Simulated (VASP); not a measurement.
VASP runs on CoSi$_{2}$ (fluorite) share one base input (PBE GGA, plane waves, VASP's PBE PAW potentials (set 64)) and change the settings named in each case.

POSCAR:
```
CoSi2
1
    0.0000000000     2.7336000000     2.7336000000
    2.7336000000     0.0000000000     2.7336000000
    2.7336000000     2.7336000000     0.0000000000
Co Si
1 2
Direct
  0.0000000000   0.0000000000   0.0000000000
  0.2500000000   0.2500000000   0.2500000000
  0.7500000000   0.7500000000   0.7500000000
```

INCAR:
```
! general
SYSTEM  = CoSi2
PREC    = Accurate
ENCUT   = 400
LREAL   = F
LASPH   = T

! electronic loop
EDIFF   = 1E-6
NELM    = 100
ALGO    = Normal
LMAXMIX = 4

! smearing
ISMEAR  = 1
SIGMA   = 0.1

! functional
GGA     = PE

! ions
ISIF    = 2

! output
LWAVE   = F
LCHARG  = F
```

File KPOINTS:
```
kpoints
0
G
9 9 9
```

POTCAR, in this order: Co Si (PBE.64 set). Program: vasp_std.

```csv
change,E(σ→0) (eV/atom),pressure (GPa),−TS (eV)
base run,-6.4060,-9.51,0.0001
"LDAU = .TRUE., LDAUJ = 0 0, LDAUL = 2 -1, LDAUTYPE = 2, LDAUU = 1.0 0",-6.1045,-10.30,0.0007
"LDAU = .TRUE., LDAUJ = 0 0, LDAUL = 2 -1, LDAUTYPE = 2, LDAUU = 2.0 0",-5.8073,-11.23,0.0009
"LDAU = .TRUE., LDAUJ = 0 0, LDAUL = 2 -1, LDAUTYPE = 2, LDAUU = 3.0 0",-5.5145,-12.23,0.0006
"LDAU = .TRUE., LDAUJ = 0 0, LDAUL = 2 -1, LDAUTYPE = 2, LDAUU = 4.0 0",-5.2265,…,…
"LDAU = .TRUE., LDAUJ = 0 0, LDAUL = 2 -1, LDAUTYPE = 2, LDAUU = 5.0 0",-4.9439,-13.89,-0.0012
"LDAU = .TRUE., LDAUJ = 0 0, LDAUL = 2 -1, LDAUTYPE = 2, LDAUU = 6.0 0",-4.6672,…,…
"LDAU = .TRUE., LDAUJ = 0 0, LDAUL = 2 -1, LDAUTYPE = 2, LDAUU = 8.0 0",-4.1336,-16.92,-0.0027
"LDAU = .TRUE., LDAUJ = 0 0, LDAUL = 2 -1, LDAUTYPE = 2, LDAUU = 5.0 0, LMAXMIX = 2",-4.9439,-14.05,-0.0012
```

**Question.** Some entries are withheld; supply them.

**Answer.** 
- LDAU = .TRUE., LDAUJ = 0 0, LDAUL = 2 -1, LDAUTYPE = 2, LDAUU = 4.0 0, pressure (GPa): -13.23
- LDAU = .TRUE., LDAUJ = 0 0, LDAUL = 2 -1, LDAUTYPE = 2, LDAUU = 4.0 0, −TS (eV): -0.0002
- LDAU = .TRUE., LDAUJ = 0 0, LDAUL = 2 -1, LDAUTYPE = 2, LDAUU = 6.0 0, pressure (GPa): -14.87
- LDAU = .TRUE., LDAUJ = 0 0, LDAUL = 2 -1, LDAUTYPE = 2, LDAUU = 6.0 0, −TS (eV): -0.0024

Energies of different potentials or functionals have different zeros. LMAXMIX changes only the mixing of the density, not the converged state, so the two pressures at U = 5 eV (-13.89 and -14.05 GPa) differ through incomplete self-consistency, and the other pressures with U may be off by a similar amount. With Methfessel–Paxton smearing (ISMEAR = 1), −TS is no physical entropy term and can take either sign.

Left out are runs that ran out of time, are held back, or changed the cell or the kind of run, fixed moments of cells without a moment, rows past the twelfth, gaps on odd meshes, pressures of charged cells and columns that move by less than the noise.

The compound is CoSi2 in the fluorite structure. The cell was not relaxed at this level. The run is not spin-polarised, so no magnetic state was tried. The electron count is odd and the run is not spin-polarised, which forces a metal.
